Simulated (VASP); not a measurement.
VASP runs on AlFe (space group Pm-3m) share one base input (PBE GGA, plane waves, VASP's PBE PAW potentials (set 64)) and change the settings named in each case.

**POSCAR**
```
AlFe
2.9075420
  1.0000000000   0.0000000000   0.0000000000
  0.0000000000   1.0000000000   0.0000000000
  0.0000000000   0.0000000000   1.0000000000
Al Fe
1 1
Direct
  0.0000000000   0.0000000000   0.0000000000
  0.5000000000   0.5000000000   0.5000000000
```

INCAR:
```
# general
SYSTEM =AlFe
PREC   =Accurate
ENCUT  =300
LREAL  =F
LASPH  =T

# electronic loop
EDIFF  =1E-6
NELM   =100
ALGO   =Normal
LMAXMIX=4

# smearing
ISMEAR =0
SIGMA  =0.1

# functional
GGA    =PE

# spin
ISPIN  =2

# ions
ISIF   =2

# output
LWAVE  =F
LCHARG =F
LORBIT =11
```

File KPOINTS:
```
Automatic mesh
0
Gamma
11 11 11
0 0 0
```

POTCAR, in this order: Al Fe (PBE.64 set). Program: vasp_std. The INCAR's line for the spin-polarised start is left out here.

```tsv
change	E(σ→0) (eV/atom)	pressure (GPa)	moment (μB)	−TS (eV)
base run	-6.3167	-5.73	0.71	-0.0111
SIGMA = 0.05	-6.3170	-5.78	0.71	-0.0023
ISMEAR = -1	-6.3167	-5.37	0.71	-0.0772
ISMEAR = -1, SIGMA = 0.3	[?]	[?]	[?]	[?]
ISMEAR = 1	-6.3169	-5.80	0.71	0.0015
ISMEAR = 1, SIGMA = 0.2	-6.3164	-5.75	0.71	0.0009
ISMEAR = -5, SIGMA removed	-6.3171	-5.54	0.76	0.0000
GGA removed, POTCAR Al Fe (LDA.64 set)	-7.1019	-15.76	0.68	-0.0116
GGA = PS	[?]	[?]	[?]	[?]
GGA = RP	-5.9224	-2.06	0.71	-0.0111
GGA = RE	-6.0052	-3.00	0.71	-0.0111
GGA removed, LMIXTAU = .TRUE., METAGGA = R2SCAN	-10.6570	1.54	1.96	-0.0150
GGA = 91	-6.2815	-5.75	0.70	-0.0111
```

Some entries are withheld; supply them.

- ISMEAR = -1, SIGMA = 0.3, E(σ→0) (eV/atom): -6.3197
- ISMEAR = -1, SIGMA = 0.3, pressure (GPa): -4.15
- ISMEAR = -1, SIGMA = 0.3, moment (μB): 0.13
- ISMEAR = -1, SIGMA = 0.3, −TS (eV): -0.6542
- GGA = PS, E(σ→0) (eV/atom): -6.8393
- GGA = PS, pressure (GPa): -10.66
- GGA = PS, moment (μB): 0.71
- GGA = PS, −TS (eV): -0.0112

Energies of different potentials or functionals have different zeros. At this cut-off the stress carries a Pulay error, which pulls relaxed volumes low. The run has a spin-polarised start.

The structure comes from a computed database's AlFe entry; how it stands against other phases isn't given here. The cell was not relaxed at this level, and it may have been scaled. The spin order is the one that the start imposed; others were not tried in this run.
